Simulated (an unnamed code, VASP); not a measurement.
# Zr2CO2 (twisted Zr2CO2 MXene bilayer, 27.80 deg) in two plane-wave programs, part 2 of 2

Wanted: the spread between two codes on one cell, functional and k mesh. Of the first pair: The structure shown is the start of the unnamed-code relaxation below; VASP solves that cell, so the two are compared at the walk's first step.

VASP 6.6.1 and the unnamed code.

So far: The structure; the unnamed code: relaxation, PBE with D4; VASP: single point, PBE with D4, start cell, pair 1.

**3. VASP: single point, PBE with D4, start cell, pair 1 (continued)**

Level of this step: PBE with D4; plane waves and PAW (C, Zr_sv, O) (VASP).

Numbers of over 12 decimals in the logs are rounded to 6 here.

OUTCAR, selected parts (step 3):

```text
  FREE ENERGIE OF THE ION-ELECTRON SYSTEM (eV)
  ---------------------------------------------------
  free  energy   TOTEN  =     -1252.1988703192 eV

  energy  without entropy=    -1252.1988703192  energy(sigma->0) =    -1252.19887032
```

**4. Differences**

Known differences besides the potentials themselves: fixed occupations in the unnamed code, narrow Gaussian smearing in VASP; the cutoff is 420 eV in the unnamed code and 520 eV in VASP (PREC = Accurate, projectors in real space). Total energies have different zeros and are not compared.

Forces on 10 of the 130 atoms, those with the largest forces and the largest differences (eV/Å; atoms numbered as in POSCAR):

| atom | unnamed code x, y, z | VASP x, y, z |
| --- | --- | --- |
| Zr29 | 0.401, 0.050, 0.823 | 0.406, 0.052, 0.821 |
| Zr30 | -0.182, 0.258, -0.887 | -0.184, 0.259, -0.885 |
| Zr50 | 0.176, -0.198, -0.873 | 0.177, -0.200, -0.869 |
| Zr53 | -0.084, 0.638, 0.816 | -0.085, 0.641, 0.813 |
| Zr73 | -0.401, -0.015, 0.919 | -0.400, -0.014, 0.915 |
| Zr74 | -0.470, -0.198, -0.790 | -0.472, -0.199, -0.785 |
| Zr75 | -0.120, 0.044, 0.910 | -0.119, 0.043, 0.906 |
| O84 | -0.125, -0.032, 0.105 | -0.126, -0.031, 0.079 |
| O119 | 0.031, 0.052, -0.152 | 0.030, 0.051, -0.126 |
| O129 | -0.111, 0.001, -0.302 | -0.110, 0.003, -0.276 |

The forces differ by 9.2 meV/Å r.m.s., which is 3.1 % of the r.m.s. force of 0.294 eV/Å (both taken over all components). Where the cell holds vacuum, a pressure given here is an average over it and none of the material.

**5. The unnamed code: relaxation, PBE with D4**

This run makes the geometry at which the two programs are then compared.

The structure compared here is the end of the unnamed-code relaxation.

This is the run of step 2 again, met here at its other cell.

**6. VASP: single point, PBE with D4, relaxed atoms in a fixed cell, pair 2**

The same cell, functional and mesh now go to VASP, with its own data sets.

Contents of INCAR:

```
SYSTEM = Zr2CO2
PREC = Accurate
ENCUT = 520
EDIFF = 1E-06
NELM = 120
ISMEAR = 0
SIGMA = 0.01
LREAL = Auto
ALGO = Normal
GGA = PE
IVDW = 13
NBANDS = 624
LASPH = .TRUE.
LORBIT = 11
LWAVE = .FALSE.
LCHARG = .FALSE.
ISIF = 2
GGA_COMPAT = .FALSE.
EFERMI = MIDGAP
NCORE = 4
```

Contents of POSCAR:

```
Zr2CO2
1.0
   11.9344000000      0.0000000000      0.0000000000
   -5.9672000000     10.3354900000      0.0000000000
    0.0000000000      0.0000000000     28.1500000000
C Zr O
26 52 52
Direct
    0.9999600000      0.0001700000      0.3670200000
    0.0769400000      0.3077500000      0.3669800000
    0.1538400000      0.6155300000      0.3670300000
    0.2307200000      0.9231400000      0.3670200000
    0.3077400000      0.2309900000      0.3669700000
    0.3844800000      0.5385800000      0.3669900000
    0.4615400000      0.8462800000      0.3669600000
    0.5383800000      0.1539300000      0.3670200000
    0.6153400000      0.4615600000      0.3670100000
    0.6923500000      0.7694100000      0.3670200000
    0.7691600000      0.0770400000      0.3670100000
    0.8461700000      0.3848500000      0.3670300000
    0.9229500000      0.6924100000      0.3669500000
    0.1490600000      0.5888200000      0.6328600000
    0.0720700000      0.8194400000      0.6328900000
    0.8412900000      0.5118900000      0.6329400000
    0.9951300000      0.0503200000      0.6328900000
    0.7645300000      0.7427200000      0.6329200000
    0.5336900000      0.4348900000      0.6328800000
    0.9183400000      0.2811200000      0.6328700000
    0.6874600000      0.9732900000      0.6329300000
    0.4566200000      0.6656800000      0.6328800000
    0.2259900000      0.3580100000      0.6329300000
    0.6105700000      0.2041400000      0.6328900000
    0.3798800000      0.8965600000      0.6329200000
    0.3028700000      0.1273200000      0.6328700000
    0.1280900000      0.1796500000      0.4163200000
    0.1794300000      0.0513500000      0.3174500000
    0.2053500000      0.4873800000      0.4166400000
    0.2563700000      0.3590700000      0.3175400000
[... 94 atom lines left out ...]
    0.4823400000      0.2554200000      0.7149700000
    0.4309500000      0.0763200000      0.5509100000
    0.2515900000      0.9477700000      0.7149900000
    0.2012100000      0.7687200000      0.5509200000
    0.1747300000      0.1785100000      0.7150000000
    0.1228500000      0.9984300000      0.5512000000
```

Contents of KPOINTS:

```
Automatic mesh
0
Gamma
1 1 1
0 0 0
```

PAW data sets: C, Zr_sv and O (PBE family, release 64).

On the command line:

```
$ mpirun -np 16 vasp_gam
```

The program printed:

```text
[... set-up lines as in an earlier step ...]
 entering main loop
       N       E                     dE             d eps       ncg     rms          rms(c)
DAV:   1     0.148258780635E+05    0.14826E+05   -0.60287E+05  1360   0.163E+03
DAV:   2     0.217134596343E+03   -0.14609E+05   -0.14230E+05  1568   0.491E+02
DAV:   3    -0.133804385668E+04   -0.15552E+04   -0.15383E+04  1600   0.152E+02
DAV:   4    -0.146932044166E+04   -0.13128E+03   -0.13111E+03  2024   0.392E+01
[...]
DAV:  27    -0.123044353116E+04   -0.38888E-05   -0.99003E-08   816   0.344E-04    0.201E-04
DAV:  28    -0.123044353243E+04   -0.12796E-05   -0.41214E-08   784   0.215E-04    0.127E-04
DAV:  29    -0.123044353286E+04   -0.42465E-06    0.16758E-08   776   0.136E-04
   1 F= -.12528535E+04 E0= -.12528535E+04  d E =0.000000E+00
```

Hardware: 16 MPI ranks of Intel Xeon 6975P-C (Granite Rapids), shared host.

From OUTCAR (step 6):

```text
  FREE ENERGIE OF THE ION-ELECTRON SYSTEM (eV)
  ---------------------------------------------------
  free  energy   TOTEN  =     -1252.8534538531 eV

  energy  without entropy=    -1252.8534538531  energy(sigma->0) =    -1252.85345385
```

**7. Side by side**

The two programs side by side:

| quantity | unnamed code | VASP | difference |
| --- | --- | --- | --- |
| gap on the k mesh (eV) | 1.395 | 1.392 | +0.003 |

The largest component of a force difference here is 29 meV/Å. A gap on the mesh is an upper bound, since the band edges may lie between its points. Where the cell holds vacuum, a pressure given here is an average over it and none of the material.

**8. What came out**

```json
{
 "r.m.s. force difference (single point, PBE with D4, start cell, pair 1)": "3.1 % of the r.m.s. force",
 "difference in gap on the k mesh (single point, PBE with D4, relaxed atoms in a fixed cell, pair 2)": "0.0028 eV",
 "r.m.s. force difference (single point, PBE with D4, relaxed atoms in a fixed cell, pair 2)": "9.4 meV/Å"
}
```

In words: The r.m.s. force difference is 3.1 % of the r.m.s. force (single point, PBE with D4, start cell, pair 1), at about the 3 % picked in this series as the mark of a large difference. How closely two codes agree says nothing of how well the functional describes the real material.

[Lines on the potential files, build, host, timing and source positions are cut from VASP's logs without a mark.]

[Logs are printed without paths, hosts, clocks, repeated set-up lines and the standing remarks that a program may print on its own settings, such as how far it seeks lower states.]

[Hosts, paths, dates, database ids (printed as entryN), source tags and the programs' standing remarks are cut or masked in the printed files.]

[VASP runs that did not converge can be left out without a line of their own.]
